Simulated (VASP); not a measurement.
All values below come from HSE06 screened hybrid, VASP's PBE PAW potentials (set 64) (plane waves; VASP 6.6.1).

A VASP calculation is set up with these files.

KPOINTS:
```
K-points
0
gamma
1 1 1
0 0 0
```

**INCAR**
```
SYSTEM = Ge63
PREC = Normal
ENCUT = 400
EDIFF = 1E-5
NELM = 50
ALGO = Normal
LREAL = Auto
LASPH = .TRUE.
ISMEAR = 0
SIGMA = 0.05
GGA = PE
LMAXMIX = 4
LWAVE = .FALSE.
LCHARG = .FALSE.
NELMIN = 4
ISYM = 0
NELECT = 251.0
ISPIN = 2
NUPDOWN = 3
MAGMOM = 63*0.0476
LORBIT = 10
HFSCREEN = 0.2
AEXX = 0.25
LHFCALC = .TRUE.
PRECFOCK = Fast
ISIF = 0
```

File POSCAR:
```
Ge63
1
   11.5673955220     0.0000000000     0.0000000000
    0.0000000000    11.5673955220     0.0000000000
    0.0000000000     0.0000000000    11.5673955220
Ge
63
Direct
  0.5000427380   0.0006165888   0.0002427492
  0.6264041418   0.1256692158   0.1259731113
  0.7500314819   0.2495786989   0.0004714189
  0.8745470866   0.3737971017   0.1259233706
  0.7500619733   0.9996169333   0.2502687421
  0.8744969781   0.1258610078   0.3737761464
  0.0000324090   0.9998652364   0.0000577723
  0.1248442649   0.1249929672   0.1248200843
  0.2502980342   0.2497994760   0.0001176935
  0.3752410768   0.3748302297   0.1252621332
  0.4999598466   0.4989627223   0.0002059445
  0.6254615181   0.6251631284   0.1250218295
  0.7501610927   0.7500228497   0.9998591254
  0.8753729638   0.8754990674   0.1247081215
  0.2501376829   0.0002427716   0.2501424299
  0.3751256993   0.1256786161   0.3750091339
  0.5002938755   0.2519253091   0.2522226400
  0.6188749535   0.3812885857   0.3810002332
  0.7481609768   0.4998989567   0.2517786518
  0.8751387389   0.6249568326   0.3747335387
  0.4999677365   0.0000029458   0.4998698243
  0.6253477708   0.1255642363   0.6251430060
  0.7479200871   0.2518951610   0.4996608698
  0.8750774137   0.3747354415   0.6249101205
  0.7499633470   0.9999458532   0.7500058822
  0.8753051626   0.1247928931   0.8754376671
  0.0000217091   0.5001311140   0.0002758022
  0.1255350670   0.6263873160   0.1259076663
  0.2496023245   0.7503201673   0.0004873178
  0.3738757124   0.8749227206   0.1259201085
  0.0001862984   0.2498139372   0.2502069531
  0.1252472163   0.3749872823   0.3752105483
  0.2516582258   0.4991284321   0.2515608039
  0.3789621630   0.6211748033   0.3789627778
  0.5008940997   0.7484603068   0.2513047285
  0.6247050239   0.8754283337   0.3753992271
  0.9999315245   0.0003914323   0.5000886568
  0.1257271883   0.1257231543   0.6262572239
  0.2521706414   0.2517692627   0.5000166509
  0.3802944233   0.3806104650   0.6199321465
  0.6215039892   0.6216460859   0.6216676229
  0.7487541892   0.7484433263   0.4989251872
  0.8742709883   0.8746419019   0.6262740816
  0.2500074266   0.9998764876   0.7500379248
  0.3737571594   0.1259081483   0.8745493460
  0.5002160255   0.2516869768   0.7480924572
  0.6248669559   0.3748547613   0.8753646978
  0.7486483034   0.4987244470   0.7487430675
  0.8744161757   0.6262743670   0.8744788009
  0.0000140408   0.7501347728   0.2499942123
  0.1257447700   0.8748587975   0.3738599658
  0.9999093004   0.4988966008   0.4996310629
  0.1247264426   0.6251895239   0.6252152046
  0.2513067818   0.7485013305   0.5008096357
  0.3752356536   0.8755242135   0.6248972264
  0.0002929717   0.2495945912   0.7500617180
  0.1258084534   0.3738429126   0.8747153736
  0.2515052548   0.5004338342   0.7485409261
  0.3746476528   0.6251692286   0.8757227315
  0.4986840792   0.7485633357   0.7490416868
  0.6261536026   0.8746830498   0.8744564122
  0.9998414951   0.7500723753   0.7501013938
  0.1245576202   0.8755483779   0.8754054126
```

POTCAR, in this order: Ge (PBE.64 set). Program: vasp_gam. Read from the step before: WAVECAR.

The run wrote:

File OSZICAR:
```
       N       E                     dE             d eps       ncg     rms          rms(c)
DAV:   1    -0.328577039001E+03   -0.32858E+03   -0.20324E+01   632   0.115E+01    0.678E+00
DAV:   2    -0.328798245498E+03   -0.22121E+00   -0.50264E-01   660   0.108E+00    0.446E+00
DAV:   3    -0.328802288931E+03   -0.40434E-02   -0.71385E-02   712   0.433E-01    0.265E+00
DAV:   4    -0.328802919480E+03   -0.63055E-03   -0.45019E-02   706   0.346E-01    0.152E+00
DAV:   5    -0.328800627182E+03    0.22923E-02   -0.23551E-02   692   0.221E-01    0.860E-01
DAV:   6    -0.328800926017E+03   -0.29883E-03   -0.10887E-02   708   0.122E-01    0.495E-01
DAV:   7    -0.328801631471E+03   -0.70545E-03   -0.62863E-03   708   0.727E-02    0.289E-01
DAV:   8    -0.328802437681E+03   -0.80621E-03   -0.48369E-03   700   0.552E-02    0.174E-01
DAV:   9    -0.328803219562E+03   -0.78188E-03   -0.38958E-03   708   0.458E-02    0.113E-01
DAV:  10    -0.328803909323E+03   -0.68976E-03   -0.31295E-03   708   0.399E-02    0.820E-02
DAV:  11    -0.328804491524E+03   -0.58220E-03   -0.24795E-03   708   0.360E-02    0.661E-02
DAV:  12    -0.328804972969E+03   -0.48144E-03   -0.18882E-03   708   0.325E-02    0.568E-02
DAV:  13    -0.328805363905E+03   -0.39094E-03   -0.13518E-03   700   0.290E-02    0.502E-02
DAV:  14    -0.328805676288E+03   -0.31238E-03   -0.92724E-04   714   0.257E-02    0.446E-02
DAV:  15    -0.328805922464E+03   -0.24618E-03   -0.63711E-04   700   0.227E-02    0.396E-02
DAV:  16    -0.328806114066E+03   -0.19160E-03   -0.45153E-04   692   0.200E-02    0.350E-02
DAV:  17    -0.328806261617E+03   -0.14755E-03   -0.32718E-04   684   0.176E-02    0.309E-02
DAV:  18    -0.328806374197E+03   -0.11258E-03   -0.24114E-04   676   0.154E-02    0.270E-02
DAV:  19    -0.328806459426E+03   -0.85229E-04   -0.17865E-04   652   0.135E-02    0.236E-02
DAV:  20    -0.328806523518E+03   -0.64092E-04   -0.13364E-04   652   0.117E-02    0.205E-02
DAV:  21    -0.328806571442E+03   -0.47924E-04   -0.99795E-05   612   0.102E-02    0.178E-02
DAV:  22    -0.328806607170E+03   -0.35727E-04   -0.75425E-05   602   0.889E-03    0.154E-02
DAV:  23    -0.328806633758E+03   -0.26588E-04   -0.56694E-05   548   0.766E-03    0.133E-02
DAV:  24    -0.328806653463E+03   -0.19705E-04   -0.42808E-05   492   0.666E-03    0.115E-02
DAV:  25    -0.328806668053E+03   -0.14591E-04   -0.32735E-05   436   0.584E-03    0.994E-03
DAV:  26    -0.328806678944E+03   -0.10890E-04   -0.25442E-05   404   0.510E-03    0.859E-03
DAV:  27    -0.328806687074E+03   -0.81298E-05   -0.19169E-05   404   0.437E-03
   1 F= -.32880669E+03 E0= -.32880667E+03  d E =-.267324E-04  mag=     3.0000
```

### OUTCAR
```
------------------------ aborting loop because EDIFF is reached ----------------------------------------
  volume of cell :     1547.77
      direct lattice vectors                 reciprocal lattice vectors
    11.567395522  0.000000000  0.000000000     0.086449884  0.000000000  0.000000000
     0.000000000 11.567395522  0.000000000     0.000000000  0.086449884  0.000000000
     0.000000000  0.000000000 11.567395522     0.000000000  0.000000000  0.086449884
 POSITION                                       TOTAL-FORCE (eV/Angst)
 -----------------------------------------------------------------------------------
      5.78419      0.00713      0.00281         0.190838      0.015717      0.029633
      7.24586      1.45367      1.45718        -0.021182     -0.016184      0.006171
      8.67591      2.88698      0.00545        -0.038396     -0.010321     -0.079723
     10.11623      4.32386      1.45661         0.029016     -0.085845      0.038155
      8.67626     11.56296      2.89496        -0.046544     -0.035791     -0.038773
     10.11565      1.45588      4.32362         0.015099      0.036753     -0.073196
      0.00037     11.56584      0.00067        -0.048047     -0.012816     -0.044104
      1.44412      1.44584      1.44384         0.017213      0.002209      0.022147
      2.89530      2.88953      0.00136        -0.015268      0.018001     -0.036301
      4.34056      4.33581      1.44896         0.044865      0.016928      0.016274
      5.78323      5.77170      0.00238        -0.146438     -0.057195     -0.097874
      7.23496      7.23151      1.44618         0.072456      0.067472      0.082868
      8.67741      8.67581     11.56577         0.015460      0.033498      0.003369
     10.12579     10.12724      1.44255        -0.025551     -0.024206      0.008904
      2.89344      0.00281      2.89350        -0.000972     -0.035774      0.003208
      4.33923      1.45377      4.33788         0.057363     -0.020351      0.054963
      5.78710      2.91412      2.91756        -0.038344      0.025136      0.008524
      7.15877      4.41052      4.40718         0.140739     -0.240889     -0.229475
      8.65427      5.78253      2.91242        -0.074281      0.090050     -0.020986
     10.12308      7.22912      4.33469         0.041235      0.022838      0.103692
      5.78332      0.00003      5.78219        -0.143170     -0.046661     -0.117324
      7.23365      1.45245      7.23128         0.075029      0.076618      0.068745
      8.65149      2.91377      5.77977        -0.056972     -0.021042      0.103283
     10.12237      4.33471      7.22858         0.029774      0.061850      0.042697
      8.67512     11.56677      8.67561         0.025605      0.016563      0.025150
     10.12500      1.44353     10.12653        -0.018034     -0.007976     -0.013203
      0.00025      5.78521      0.00319         0.046110      0.166158      0.026476
      1.45211      7.24567      1.45642        -0.017438     -0.018802     -0.017000
      2.88725      8.67925      0.00564        -0.011922     -0.052860     -0.063905
      4.32477     10.12058      1.45657        -0.083369      0.009630      0.034169
      0.00215      2.88970      2.89424        -0.036386      0.011279     -0.011089
      1.44878      4.33763      4.34021         0.014505      0.004146      0.037465
      2.91103      5.77362      2.90990         0.044714      0.026561      0.044003
      4.38361      7.18537      4.38361        -0.231227      0.141935     -0.234000
      5.79404      8.65774      2.90694         0.062065     -0.068815     -0.004403
      7.22621     10.12643      4.34239         0.065666     -0.003376      0.065337
     11.56660      0.00453      5.78472         0.044894      0.026457      0.171645
      1.45434      1.45429      7.24417        -0.003060     -0.016246     -0.003188
      2.91696      2.91231      5.78389         0.023757      0.048348     -0.033155
      4.39902      4.40267      7.17100        -0.243828     -0.248442      0.152308
      7.18918      7.19083      7.19108         0.061094      0.079993      0.095889
      8.66114      8.65754      5.77126         0.101539      0.120129     -0.057563
     10.11304     10.11733      7.24436         0.005678     -0.019682     -0.095024
      2.89193     11.56597      8.67599        -0.027356     -0.038863     -0.054428
      4.32340      1.45643     10.11626        -0.076459      0.032776      0.005739
      5.78620      2.91136      8.65348         0.087989     -0.009480     -0.065631
      7.22808      4.33609     10.12569         0.059386      0.052250      0.021619
      8.65991      5.76894      8.66101         0.103126     -0.030718      0.099851
     10.11472      7.24436     10.11544        -0.004654     -0.097104     -0.011216
      0.00016      8.67711      2.89178        -0.057208     -0.052628     -0.021539
      1.45454     10.11984      4.32459         0.025940      0.013224     -0.073636
     11.56635      5.77093      5.77943        -0.097651     -0.061398     -0.112658
      1.44276      7.23181      7.23211         0.090386      0.069245      0.079563
      2.90696      8.65821      5.79306         0.001334     -0.071442      0.068734
      4.34050     10.12753      7.22843         0.065029      0.001528      0.051287
      0.00339      2.88716      8.67626        -0.075221     -0.006054     -0.045559
      1.45528      4.32439     10.11818         0.026175     -0.089628      0.023942
      2.90926      5.78872      8.65867         0.002329      0.081244     -0.093008
      4.33370      7.23158     10.12983         0.093231      0.022344      0.046609
      5.76848      8.65893      8.66446        -0.042900      0.115279      0.094398
      7.24297     10.11780     10.11518        -0.105395     -0.008689      0.007985
     11.56556      8.67638      8.67672         0.002547      0.024059      0.016355
      1.44081     10.12781     10.12616         0.005086     -0.020940     -0.013194
 -----------------------------------------------------------------------------------
    total drift:                               -0.006711     -0.076492     -0.005096
  FREE ENERGIE OF THE ION-ELECTRON SYSTEM (eV)
  ---------------------------------------------------
  free  energy   TOTEN  =      -328.8066870736 eV

  energy  without entropy=     -328.8066603412  energy(sigma->0) =     -328.80667371

  exchange ACFDT corr.  =         0.00000000  see jH, gK, PRB 81, 115126

 total charge

# of ion       s       p       d       tot
------------------------------------------
    1        1.137   1.216   0.054   2.408
    2        1.134   1.224   0.058   2.415
    3        1.128   1.248   0.057   2.433
    4        1.134   1.224   0.056   2.413
    5        1.129   1.248   0.057   2.433
    6        1.134   1.225   0.056   2.415
    7        1.139   1.245   0.057   2.442
    8        1.136   1.238   0.056   2.430
    9        1.129   1.247   0.058   2.433
   10        1.131   1.247   0.057   2.435
   11        1.141   1.236   0.056   2.433
   12        1.134   1.243   0.055   2.433
   13        1.129   1.243   0.058   2.430
   14        1.134   1.237   0.057   2.428
   15        1.129   1.246   0.058   2.432
   16        1.130   1.246   0.057   2.434
   17        1.130   1.238   0.055   2.423
   18        1.199   1.073   0.042   2.314
   19        1.138   1.220   0.055   2.413
   20        1.132   1.242   0.057   2.431
   21        1.140   1.238   0.057   2.435
   22        1.134   1.244   0.056   2.433
   23        1.137   1.220   0.055   2.413
   24        1.132   1.242   0.057   2.432
   25        1.129   1.243   0.058   2.430
...
```
(Selected blocks of OUTCAR.)

The cell is charged, with a uniform compensating background. The supercell is sampled at Γ alone, which is coarse: total energies, pressure and levels can be off, energies of defects by several tenths of an eV.

The cell is a supercell with a defect, built from Ge (diamond): vac_Ge, charge +1. The total moment is held at 3 μB (NUPDOWN = 3), a high-spin state that need not be the ground state; the low-spin state with one unpaired electron is a separate run. The cell's shape comes from a PBE relaxation.
